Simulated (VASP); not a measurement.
# LiC6 in VASP: single point with PBE

Aim: the single point of LiC6 with PBE.

All numbers are computed with VASP 6.6.1; they aren't measurements. Logs are shortened: lines on timing, memory, paths and dates and some standing lists are left out, and cuts for length are marked.

### Step 1. The cell of the first run

The cell holds a disordered packing, 21 atoms: a = 5.840 Å, b = 5.830 Å, c = 6.021 Å, α = 84.91°, β = 92.19°, γ = 88.06°.

### Step 2. Single point, PBE

Input file INCAR:

```
SYSTEM = LiC6
ALGO = Normal ; EDIFF = 1E-6
ENCUT = 650 ; GGA = PE
GGA_COMPAT = .FALSE. ; ISIF = 2
ISMEAR = -1 ; ISYM = 0
LASPH = .TRUE. ; LCHARG = .TRUE.
LELF = .TRUE. ; LREAL = .FALSE.
LVHAR = .TRUE. ; LWAVE = .FALSE.
NBANDS = 56 ; NELM = 120
PREC = Accurate ; SIGMA = 0.05
```

Input file KPOINTS:

```
Automatic mesh
0
Gamma
  1 1 1
  0.25 0.25 0.25
```

Input file POSCAR:

```
LiC6
1.0
    5.8381330000      0.1014600000     -0.1154400000
    0.1014600000      5.8231600000      0.2641370000
   -0.1154400000      0.2641370000      6.0139830000
Li C
3 18
Direct
    0.6174594257      0.6844241129      0.2545211359
    0.1622700050      0.9445351448      0.2272904280
    0.3946615237      0.8619208715      0.8792009444
    0.0435471891      0.2343566881      0.4625789290
    0.1831775919      0.8115203421      0.5909736480
    0.1909980804      0.4443347108      0.4336659383
    0.7886436506      0.7425488504      0.9107374260
    0.6361821348      0.1097758750      0.3866231407
    0.8195896937      0.5358620229     -0.0063825509
    0.7955452321      0.3163637989      0.0966315264
    0.1065920209      0.0140766147      0.5590575876
    0.2532665890      0.5810311436      0.6172942743
    0.2659698838      0.5003235681      0.2305300160
    0.8428197132      0.2280989862      0.3263557156
    0.4964813564      0.2457159663      0.7841522215
    0.7222641399      0.9685333202      0.8348795942
    0.6371393450      0.1520194462      0.0020454673
    0.5956162279      0.0791548010      0.6451905876
    0.3554281812      0.4345432414      0.8066853001
    0.3181761120      0.4992838484      0.0312872372
    0.5075538308      0.0505416650      0.2121338039
```

Potentials or basis: VASP PAW PBE potentials, release 64 (Li_sv, C).

Launch:

```console
cat potpaw_PBE.64/Li_sv/POTCAR potpaw_PBE.64/C/POTCAR > POTCAR
mpirun -np 1 vasp_std > vasp.out
```

OUTCAR:

```text
SYSTEM = LiC6
   EDIFF = 1E-6
   ENCUT = 650
   GGA = PE
   ISIF = 2
   ISMEAR = -1
   ISYM = 0
   LASPH = .TRUE.
   LREAL = .FALSE.
   NELM = 120
   PREC = Accurate

 ion  position               nearest neighbor table
   1  0.617  0.684  0.255-  21 2.20   9 2.22   7 2.34
   2  0.162  0.945  0.227-  11 2.11  21 2.13   5 2.25
   3  0.395  0.862  0.879-  16 2.05   5 2.14  18 2.21  20 2.29
   4  0.044  0.234  0.463-  11 1.39  14 1.41   6 1.52
   5  0.183  0.812  0.591-  11 1.24  12 1.39   3 2.14   2 2.25
   6  0.191  0.444  0.434-  13 1.33  12 1.46   4 1.52
   7  0.789  0.743  0.911-   9 1.27  16 1.39   1 2.34
   8  0.636  0.110  0.387-  21 1.35  14 1.45  18 1.58
   9  0.820  0.536  0.994-   7 1.27  10 1.39   1 2.22
  10  0.796  0.316  0.097-   9 1.39  14 1.45  17 1.49
  11  0.107  0.014  0.559-   5 1.24   4 1.39   2 2.11
  12  0.253  0.581  0.617-   5 1.39  19 1.46   6 1.46
  13  0.266  0.500  0.231-  20 1.25   6 1.33
  14  0.843  0.228  0.326-   4 1.41  10 1.45   8 1.45
  15  0.496  0.246  0.784-  19 1.37  18 1.46  17 1.57  16 2.04
  16  0.722  0.969  0.835-   7 1.39  18 1.43  17 1.61  15 2.04   3 2.05
  17  0.637  0.152  0.002-  10 1.49  15 1.57  21 1.58  16 1.61
  18  0.596  0.079  0.645-  16 1.43  15 1.46   8 1.58   3 2.21
  19  0.355  0.435  0.807-  15 1.37  20 1.46  12 1.46
  20  0.318  0.499  0.031-  13 1.25  19 1.46   3 2.29
  21  0.508  0.051  0.212-   8 1.35  17 1.58   2 2.13   1 2.20

IMPORTANT INFORMATION: All symmetrisations will be switched off!
NOSYMM: (Re-)initialisation of all symmetry stuff for point group C_1.

----------------------------------------------------------------------------------------

                                     Primitive cell

  volume of cell :     203.9007

  direct lattice vectors                    reciprocal lattice vectors
     5.838133000  0.101460000 -0.115440000     0.171410030 -0.003142073  0.003428262
     0.101460000  5.823160000  0.264137000    -0.003142073  0.172128465 -0.007620277
    -0.115440000  0.264137000  6.013983000     0.003428262 -0.007620277  0.166679646

  length of vectors
     5.840155602  5.830030435  6.020887499     0.171473100  0.172325708  0.166888963

  position of ions in fractional coordinates (direct lattice)
     0.617459426  0.684424113  0.254521136
     0.162270005  0.944535145  0.227290428
     0.394661524  0.861920871  0.879200944
     0.043547189  0.234356688  0.462578929
     0.183177592  0.811520342  0.590973648
     0.190998080  0.444334711  0.433665938
[... 13 lines left out ...]
     0.318176112  0.499283848  0.031287237
     0.507553831  0.050541665  0.212133804

  ion indices of the primitive-cell ions
   primitive index   ion index
                 1           1
                 2           2
                 3           3
                 4           4
                 5           5
                 6           6
[... 72 lines left out ...]
   TEBEG  =    0.0;   TEEND  =   0.0 temperature during run
   PSTRESS=    0.0 pullay stress
   NELECT =      81.0000    total number of electrons
   NUPDOWN=      -1.0000    fix difference up-down
   EMIN   =  10.00;   EMAX   =-10.00  energy-range for DOS
   EFERMI =   0.00;   METHOD = LEGACY
   ISMEAR =    -1;   SIGMA  =   0.05  broadening in eV -4-tet -1-fermi 0-gaus
   EFERMI_NEDOS =   21; number of points for ismear=-14 and -15
   IALGO  =     38    algorithm
   IMIX   =      4    mixing-type and parameters
     AMIX     =   0.40;   BMIX     =  1.00
     AMIX_MAG =   1.60;   BMIX_MAG =  1.00
  volume/ion in A,a.u.               =       9.71        65.52
  Fermi-wavevector in a.u.,A,eV,Ry     =   1.203456  2.274203 19.705412  1.448307
  Thomas-Fermi vector in A             =   2.339209
   LORBIT       =      0    0 simple, 1 ext, 2 COOP (PROOUT), +10 PAW based schemes
   GGA     = PE    functional components
   LHFCALC =     F    Hartree Fock is set to
   AEXX    =    0.0000 exact exchange contribution
   IVDW    =     0    specifies the selected vdW correction
   LEPSILON=     F    determine dielectric tensor
   LRPA    =     F    only Hartree local field effects (RPA)
 non-spin polarized calculation
  energy-cutoff  :      650.00
  volume of cell :      203.90
 maximum number of plane-waves:      7668
 NGX is ok and might be reduce to    48
   NGX = 25   NGY = 25   NGZ = 25

 number of electron      81.0000005 magnetization

 Free energy of the ion-electron system (eV)
  ---------------------------------------------------
  ext. energy  EPLUGINS =         0.00000000
  ---------------------------------------------------
  free energy    TOTEN  =      -158.04101625 eV

  energy without entropy =     -157.97167997  energy(sigma->0) =     -158.00634811

 E-fermi :   3.8320     XC(G=0):  -9.7074

 val. band max:        3.8319736679   @ k =   0.2500   0.2500   0.2500
 cond. band min:       5.5785069334   @ k =   0.2500   0.2500   0.2500
 fundamental gap:      1.7465332655
 Fermi energy:         3.8319772827

 k-point     1 :       0.2500    0.2500    0.2500
  band No.  band energies     occupation
      1     -42.6643      2.00000
      2     -42.4932      2.00000
      3     -42.3126      2.00000
      4     -14.8419      2.00000
      5     -14.0393      2.00000
      6     -13.2158      2.00000
[... 44 lines left out ...]
     51       9.0342      0.00000
     52       9.1821      0.00000
 [bands above 52 left out]

------------------------ aborting loop because EDIFF is reached ----------------------------------------

  FORCE on cell =-STRESS in cart. coord.  units (eV):
  Direction    XX          YY          ZZ          XY          YZ          ZX
  --------------------------------------------------------------------------------------
  -------------------------------------------------------------------------------------
  Total       10.2284343     -0.2263783     -0.9263358      1.6430745     -1.1017033      3.2514334
  in kB       80.3713246     -1.7787989     -7.2788103     12.9106828     -8.6567846     25.5485839
  external PRESSURE =      23.7712385 kB  Pullay stress =       0.0000000 kB

 VOLUME and BASIS-vectors are now :
 -----------------------------------------------------------------------------
  energy-cutoff  :      650.00
  volume of cell :      203.90
      direct lattice vectors                 reciprocal lattice vectors
     5.838133000  0.101460000 -0.115440000     0.171410030 -0.003142073  0.003428262
     0.101460000  5.823160000  0.264137000    -0.003142073  0.172128465 -0.007620277
    -0.115440000  0.264137000  6.013983000     0.003428262 -0.007620277  0.166679646

 POSITION                                       TOTAL-FORCE (eV/Angst)
 -----------------------------------------------------------------------------------
      3.64487      4.11539      1.64019        -0.130498     -0.159071      0.190763
      1.01695      5.57668      1.59768         0.118426      0.081724      0.020779
      2.29004      5.29138      5.46961        -0.340383      0.050160      0.221557
      0.22461      1.49130      2.83882         0.883598      0.137070      0.226107
      1.08353      4.90030      3.74731         0.413137     -1.377906      0.680776
      1.11009      2.72136      2.70338        -0.529942     -0.383650      2.147725
[... 13 lines left out ...]
      1.90460      2.94796      0.28331        -0.158147     -0.370615     -1.753725
      2.94381      0.40184      1.23053        -0.551968     -0.948781     -2.524324
 -----------------------------------------------------------------------------------
    total drift:                               -0.000323     -0.001496     -0.000633

  FREE ENERGIE OF THE ION-ELECTRON SYSTEM (eV)
  ---------------------------------------------------
  free  energy   TOTEN  =      -158.0410162512 eV

  energy  without entropy=     -157.9716799744  energy(sigma->0) =     -158.00634811
```

stdout:

```text
POSCAR found type information on POSCAR LiC
 POSCAR found :  2 types and      21 ions
 scaLAPACK will be used
 -----------------------------------------------------------------------------
|                                                                             |
|                                                                             |
|     You have a (more or less) 'large supercell' and for larger cells it     |
|     might be more efficient to use real-space projection operators.         |
|     Therefore, try LREAL= Auto in the INCAR file.                           |
|     Mind: For very accurate calculation, you might also keep the            |
|     reciprocal projection scheme (i.e. LREAL=.FALSE.).                      |
|                                                                             |
 -----------------------------------------------------------------------------

 LDA part: xc-table for (Slater+PW92), standard interpolation
 POSCAR, INCAR and KPOINTS ok, starting setup
 FFT: planning ... GRIDC
 FFT: planning ... GRID_SOFT
 FFT: planning ... GRID
 WAVECAR not read
 entering main loop
```

Run time: 44 s. Hardware: 1 thread of Intel Xeon (Emerald Rapids), shared host; peak memory 0.32 GiB.

Results:

- Free energy: -158.0410 eV
- Pressure: 2.4 GPa
- Largest force: 3.706 eV/Å
- Band gap on the k mesh: zero (an odd number of electrons rules out a gap without spin polarisation)

Forces on the atoms (eV/Å):
```
Li  -0.130 -0.159  0.191
Li   0.118  0.082  0.021
Li  -0.340  0.050  0.222
C    0.884  0.137  0.226
C    0.413 -1.378  0.681
C   -0.530 -0.384  2.148
C    0.069 -0.008 -0.197
C    0.246 -1.420  3.414
C    0.317  0.008  0.098
C    0.704  1.048 -0.462
C   -0.361  1.687  0.104
C   -0.950 -1.301 -0.204
C    0.462  0.434 -2.180
C   -0.259  1.108 -0.820
C    1.162 -0.592  0.984
C    0.642 -1.140  1.116
C   -1.479 -1.087 -0.986
C    0.703  1.848 -0.704
C   -0.960  2.386  0.626
C   -0.158 -0.371 -1.754
C   -0.552 -0.949 -2.524
```

Caveat: the k points lie up to 1.08 Å⁻¹ apart, too coarse for converged energies and pressures of a metal; the atoms stand as in a frame of molecular dynamics; an odd number of electrons without spin polarisation forces a metal; a magnetic or distorted state may lie lower.

The gap in the log of VASP goes by the Fermi energy; the results here count the filled bands.